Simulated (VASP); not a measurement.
Level of theory: MS2 meta-GGA, VASP's PBE PAW potentials (set 64) (plane waves; VASP).

VASP ran on this input.

**KPOINTS**
```
Automatic mesh
0
Gamma
6 6 6
0 0 0
```

### POSCAR
```
InSb
1.0
  0.0000000000   3.2400000000   3.2400000000
  3.2400000000   0.0000000000   3.2400000000
  3.2400000000   3.2400000000   0.0000000000
In Sb
1 1
direct
  0.0000000000   0.0000000000   0.0000000000
  0.2500000000   0.2500000000   0.2500000000
```

**INCAR**
```
SYSTEM = InSb
PREC = Accurate
ENCUT = 520
EDIFF = 1E-6
NELM = 100
ALGO = Normal
LREAL = .FALSE.
LASPH = .TRUE.
ISMEAR = 0
SIGMA = 0.05
METAGGA = MS2
LMIXTAU = .TRUE.
LMAXMIX = 4
LWAVE = .FALSE.
LCHARG = .FALSE.
IBRION = 2
ISIF = 3
NSW = 60
EDIFFG = -0.01
```

POTCAR, in this order: In_d Sb (PBE.64 set). Program: vasp_std.

What VASP printed:

### OSZICAR
```
       N       E                     dE             d eps       ncg     rms          rms(c)
DAV:   1     0.108296682694E+03    0.10830E+03   -0.74448E+03   416   0.127E+03
DAV:   2    -0.270993130699E+01   -0.11101E+03   -0.10788E+03   426   0.289E+02
DAV:   3    -0.974509970215E+01   -0.70352E+01   -0.69021E+01   561   0.836E+01
DAV:   4    -0.993658167038E+01   -0.19148E+00   -0.19141E+00   494   0.162E+01
DAV:   5    -0.994504950193E+01   -0.84678E-02   -0.84676E-02   605   0.279E+00    0.189E+01
DAV:   6    -0.487201137625E+00    0.94578E+01   -0.23807E+01   496   0.111E+02    0.534E+00
DAV:   7    -0.739106222268E-01    0.41329E+00   -0.41516E+00   471   0.395E+01    0.474E+00
DAV:   8     0.574497400758E+00    0.64841E+00   -0.11393E+00   416   0.147E+01    0.177E+00
DAV:   9     0.240669121921E+00   -0.33383E+00   -0.35715E-01   416   0.902E+00    0.538E-01
DAV:  10     0.243283734134E+00    0.26146E-02   -0.26740E-02   491   0.257E+00    0.454E-01
DAV:  11     0.242946172697E+00   -0.33756E-03   -0.21964E-03   502   0.707E-01    0.146E-01
DAV:  12     0.241754542427E+00   -0.11916E-02   -0.11979E-02   416   0.202E+00    0.126E-01
DAV:  13     0.242811586065E+00    0.10570E-02   -0.28265E-03   476   0.108E+00    0.466E-02
DAV:  14     0.242622120905E+00   -0.18947E-03   -0.49646E-04   416   0.309E-01    0.628E-02
DAV:  15     0.242654740283E+00    0.32619E-04   -0.17071E-04   516   0.283E-01    0.355E-02
DAV:  16     0.242659225274E+00    0.44850E-05   -0.23507E-05   441   0.750E-02    0.216E-02
DAV:  17     0.242660934409E+00    0.17091E-05   -0.74495E-06   466   0.567E-02    0.160E-02
DAV:  18     0.242662706589E+00    0.17722E-05   -0.12635E-06   298   0.167E-02    0.449E-03
DAV:  19     0.242660989283E+00   -0.17173E-05   -0.13784E-06   228   0.213E-02    0.195E-03
DAV:  20     0.242661554905E+00    0.56562E-06   -0.88657E-08   208   0.467E-03
   1 F= 0.24266155E+00 E0= 0.24281280E+00  d E =0.242662E+00
       N       E                     dE             d eps       ncg     rms          rms(c)
DAV:   1     0.128663967216E+00   -0.11400E+00   -0.27901E+00   516   0.350E+01    0.254E+00
DAV:   2     0.226218548135E+00    0.97555E-01   -0.29801E-01   501   0.123E+01    0.639E-01
DAV:   3     0.237910108854E+00    0.11692E-01   -0.13353E-02   520   0.161E+00    0.293E-01
DAV:   4     0.239059277256E+00    0.11492E-02   -0.30957E-02   481   0.328E+00    0.587E-01
DAV:   5     0.239307153330E+00    0.24788E-03   -0.92620E-04   456   0.421E-01    0.553E-01
DAV:   6     0.239326661904E+00    0.19509E-04   -0.46189E-05   649   0.555E-02    0.680E-01
DAV:   7     0.239089203253E+00   -0.23746E-03   -0.34267E-04   501   0.309E-01    0.887E-01
DAV:   8     0.239623881764E+00    0.53468E-03   -0.38829E-04   456   0.364E-01    0.408E-01
DAV:   9     0.239881696706E+00    0.25781E-03   -0.13775E-03   431   0.623E-01    0.207E+00
DAV:  10     0.239857797976E+00   -0.23899E-04   -0.19493E-04   416   0.151E-01    0.152E+00
DAV:  11     0.239827161625E+00   -0.30636E-04   -0.26661E-05   416   0.635E-02    0.120E+00
DAV:  12     0.239714412068E+00   -0.11275E-03   -0.25519E-05   416   0.571E-02    0.347E-02
DAV:  13     0.239730408276E+00    0.15996E-04   -0.10382E-04   416   0.175E-01    0.106E-01
DAV:  14     0.239738037699E+00    0.76294E-05   -0.34183E-06   426   0.215E-02    0.442E-02
DAV:  15     0.239740445864E+00    0.24082E-05   -0.56260E-07   213   0.162E-02    0.243E-03
DAV:  16     0.239742357725E+00    0.19119E-05   -0.10889E-07   208   0.546E-03    0.100E-02
DAV:  17     0.239741167177E+00   -0.11905E-05   -0.93738E-08   208   0.665E-03    0.384E-03
DAV:  18     0.239741538611E+00    0.37143E-06   -0.18120E-08   208   0.254E-03
   2 F= 0.23974154E+00 E0= 0.23992203E+00  d E =-.292002E-02
       N       E                     dE             d eps       ncg     rms          rms(c)
DAV:   1     0.233753710347E+00   -0.59875E-02   -0.13870E-01   526   0.752E+00    0.585E-01
DAV:   2     0.238837165082E+00    0.50835E-02   -0.15857E-02   501   0.292E+00    0.140E-01
DAV:   3     0.239388902289E+00    0.55174E-03   -0.62865E-04   560   0.344E-01    0.836E-02
DAV:   4     0.239478616915E+00    0.89715E-04   -0.79808E-04   486   0.527E-01    0.121E-01
DAV:   5     0.239472680086E+00   -0.59368E-05   -0.88852E-05   441   0.175E-01    0.806E-02
DAV:   6     0.239463527715E+00   -0.91524E-05   -0.28806E-05   481   0.924E-02    0.325E-02
DAV:   7     0.239465632530E+00    0.21048E-05   -0.53178E-05   461   0.118E-01    0.106E-02
DAV:   8     0.239471091369E+00    0.54588E-05   -0.19796E-05   416   0.507E-02    0.155E-02
DAV:   9     0.239468343505E+00   -0.27479E-05   -0.14187E-05   416   0.540E-02    0.574E-03
DAV:  10     0.239468492239E+00    0.14873E-06   -0.36699E-07   208   0.674E-03
   3 F= 0.23946849E+00 E0= 0.23965783E+00  d E =-.319306E-02
```

File OUTCAR:
```
------------------------ aborting loop because EDIFF is reached ----------------------------------------
  FORCE on cell =-STRESS in cart. coord.  units (eV):
  Direction    XX          YY          ZZ          XY          YZ          ZX
  --------------------------------------------------------------------------------------
  Total        0.0018937      0.0018937      0.0018937     -0.0000000      0.0000000     -0.0000000
  in kB        0.0437715      0.0437715      0.0437715     -0.0000000      0.0000000     -0.0000000
  external PRESSURE =       0.0437715 kB  Pullay stress =       0.0000000 kB
  volume of cell :       69.32
      direct lattice vectors                 reciprocal lattice vectors
     0.000000000  3.260387383  3.260387383    -0.153356010  0.153356010  0.153356010
     3.260387383  0.000000000  3.260387383     0.153356010 -0.153356010  0.153356010
     3.260387383  3.260387383 -0.000000000     0.153356010  0.153356010 -0.153356010
  FREE ENERGIE OF THE ION-ELECTRON SYSTEM (eV)
  ---------------------------------------------------
  free  energy   TOTEN  =         0.2394684922 eV

  energy  without entropy=        0.2398471724  energy(sigma->0) =        0.23965783

 reached required accuracy - stopping structural energy minimisation
```
(Selected blocks of OUTCAR.)

### CONTCAR
```
InSb
   1.00000000000000
     0.0000000000000000    3.2603873830890540    3.2603873830890540
     3.2603873830890540    0.0000000000000000    3.2603873830890540
     3.2603873830890540    3.2603873830890540   -0.0000000000000000
  In              Sb
     1     1
Direct
     0.0000000000000000    0.0000000000000000    0.0000000000000000
     0.2500000000000000    0.2500000000000000    0.2500000000000000
```

File OUTCAR:
```
 val. band max:        4.7775870010   @ k =   0.0000   0.0000   0.0000

 cond. band min:       5.3994768779   @ k =   0.5000   0.0000   0.0000


 Fermi energy:         4.7940456054

 k-point     1 :       0.0000    0.0000    0.0000
  band No.  band energies     occupation
      1      -9.9904      2.00000
      2      -9.9904      2.00000
      3      -9.9902      2.00000
      4      -9.8897      2.00000
      5      -9.8897      2.00000
      6      -5.8186      2.00000
      7       4.7314      1.92348
      8       4.7776      1.35904
      9       4.7776      1.35904
     10       4.7776      1.35844
     11       7.7618      0.00000
     12       7.7618      0.00000
     13       7.7619      0.00000

 k-point     2 :       0.1667    0.0000    0.0000
  band No.  band energies     occupation
      1     -10.0007      2.00000
      2      -9.9853      2.00000
      3      -9.9852      2.00000
      4      -9.8901      2.00000
      5      -9.8900      2.00000
      6      -5.5726      2.00000
      7       2.3852      2.00000
      8       4.4483      2.00000
      9       4.4483      2.00000
     10       5.8503      0.00000
     11       8.2126      0.00000
     12       8.2127      0.00000
     13       8.4963      0.00000

 k-point     3 :       0.3333    0.0000    0.0000
  band No.  band energies     occupation
      1     -10.0213      2.00000
      2      -9.9761      2.00000
      3      -9.9758      2.00000
      4      -9.8898      2.00000
      5      -9.8897      2.00000
      6      -4.9349      2.00000
      7       0.2381      2.00000
      8       3.9746      2.00000
      9       3.9747      2.00000
     10       5.5612      0.00000
     11       8.6085      0.00000
     12       8.6086      0.00000
     13      10.5537      0.00000

 k-point     4 :       0.5000    0.0000    0.0000
  band No.  band energies     occupation
      1     -10.0314      2.00000
      2      -9.9720      2.00000
      3      -9.9717      2.00000
...
```

Unless said otherwise, spin-orbit coupling is left out, though it shifts the bands of the heavy elements here.

The compound is InSb in the zinc blende structure. This run relaxes it. The printed band edges don't give a gap: bands 8 to 10 meet at Γ and are all partly filled, so VASP counts band 10 there as valence. At this level InSb comes out with no gap, with the s-like band 7 just below the three degenerate ones, whereas real InSb is a semiconductor with a small direct gap at Γ. Symmetry was kept, so distortions that lower it aren't found.
